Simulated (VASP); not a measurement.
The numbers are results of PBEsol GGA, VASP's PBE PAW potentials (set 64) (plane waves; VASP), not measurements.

VASP input:

KPOINTS:
```
Automatic mesh
0
Gamma
5 5 1
0 0 0
```

INCAR:
```
ALGO = Normal
DIPOL = 0.5 0.5 0.5
EDIFF = 1E-01
ENCUT = 300
GGA = PS
IDIPOL = 3
ISIF = 2
ISMEAR = 1
LASPH = .TRUE.
LCHARG = .FALSE.
LDIPOL = .TRUE.
LMAXMIX = 6
LREAL = .FALSE.
LWAVE = .FALSE.
NELM = 100
PREC = Accurate
SIGMA = 0.2
SYSTEM = AuZn
```

POSCAR:
```
AuZn
1
    3.1500500000     0.0000000000     0.0000000000
    0.0000000000     3.1500500000     0.0000000000
    0.0000000000     0.0000000000    21.0251000000
Zn Au
4 4
Direct
  0.5419200000   0.5313650000   0.2411740000
  0.4849320000   0.4731390000   0.3850860000
  0.5001000000   0.5132440000   0.5382170000
  0.5241050000   0.4830220000   0.6852590000
 -0.0291850000  -0.0239640000   0.3165370000
 -0.0376960000   0.0242960000   0.4658540000
 -0.0004630000  -0.0009640000   0.6092900000
  0.0162870000  -0.0001390000   0.7585820000
```

POTCAR, in this order: Zn Au (PBE.64 set). Program: vasp_std.

Output of the run:

### OSZICAR
```
       N       E                     dE             d eps       ncg     rms          rms(c)
DAV:   1     0.626978174093E+03    0.62698E+03   -0.32205E+04  1486   0.133E+03
DAV:   2     0.403276987267E+02   -0.58665E+03   -0.55573E+03  1490   0.358E+02
DAV:   3    -0.223246099231E+02   -0.62652E+02   -0.60689E+02  1558   0.125E+02
DAV:   4    -0.240470041855E+02   -0.17224E+01   -0.17129E+01  1599   0.225E+01
DAV:   5    -0.240708132530E+02   -0.23809E-01   -0.23800E-01  1089   0.219E+00    0.166E+01
DAV:   6    -0.226330517499E+02    0.14378E+01   -0.12314E+01  1940   0.389E+01    0.117E+01
DAV:   7    -0.370136748722E+02   -0.14381E+02   -0.79075E+01  2147   0.123E+02    0.177E+01
DAV:   8    -0.219094985650E+02    0.15104E+02   -0.65701E+01  2350   0.686E+01    0.451E+00
DAV:   9    -0.221073925296E+02   -0.19789E+00   -0.50896E+00  1844   0.246E+01    0.189E+00
DAV:  10    -0.219417780979E+02    0.16561E+00   -0.25920E+00  1517   0.177E+01    0.109E+00
DAV:  11    -0.219424312714E+02   -0.65317E-03   -0.22172E-01  1174   0.404E+00
   1 F= -.21942431E+02 E0= -.21936630E+02  d E =-.174046E-01
```

OUTCAR:
```
------------------------ aborting loop because EDIFF is reached ----------------------------------------
  FORCE on cell =-STRESS in cart. coord.  units (eV):
  Direction    XX          YY          ZZ          XY          YZ          ZX
  --------------------------------------------------------------------------------------
  Total       -4.9650038     -4.8657526     -2.9209072      0.2221069      0.6226476      0.0911381
  in kB      -38.1291571    -37.3669494    -22.4313483      1.7056881      4.7816740      0.6999022
  external PRESSURE =     -32.6424849 kB  Pullay stress =       0.0000000 kB
  volume of cell :      208.63
      direct lattice vectors                 reciprocal lattice vectors
     3.150050000  0.000000000  0.000000000     0.317455278  0.000000000  0.000000000
     0.000000000  3.150050000  0.000000000     0.000000000  0.317455278  0.000000000
     0.000000000  0.000000000 21.025100000     0.000000000  0.000000000  0.047562199
 POSITION                                       TOTAL-FORCE (eV/Angst)
 -----------------------------------------------------------------------------------
      1.70708      1.67383      5.07071        -0.384968     -0.321995      0.423773
      1.52756      1.49041      8.09647        -0.196765      0.179497      0.424782
      1.57534      1.61674     11.31607        -0.243580     -0.029525     -0.072742
      1.65096      1.52154     14.40764        -0.188356      0.180240      0.366482
      3.05812      3.07456      6.65522         0.518973      0.273497     -0.509193
      3.03131      0.07653      9.79463         0.309210     -0.175856     -0.260179
      3.14859      3.14701     12.81038         0.131446     -0.022436      0.122817
      0.05130      3.14961     15.94926         0.054038     -0.083422     -0.495741
 -----------------------------------------------------------------------------------
    total drift:                                0.000994     -0.000540     -0.143989
  FREE ENERGIE OF THE ION-ELECTRON SYSTEM (eV)
  ---------------------------------------------------
  free  energy   TOTEN  =       -21.9424312714 eV

  energy  without entropy=      -21.9250266950  energy(sigma->0) =      -21.93662975
```
(Selected blocks of OUTCAR.)

EDIFF = 1E-01 is far too loose for forces and stress: the loop stopped before the density had settled, so both are only rough here, as is the energy. At this cut-off the stress also carries a Pulay error, which pulls relaxed volumes low. The cell holds a wide vacuum, so values per volume refer to the whole cell.

The cell is a sheet with vacuum, built from a database entry that may be metastable or hypothetical. Its atoms were displaced at random from their ideal sites, so it is not a relaxed structure.
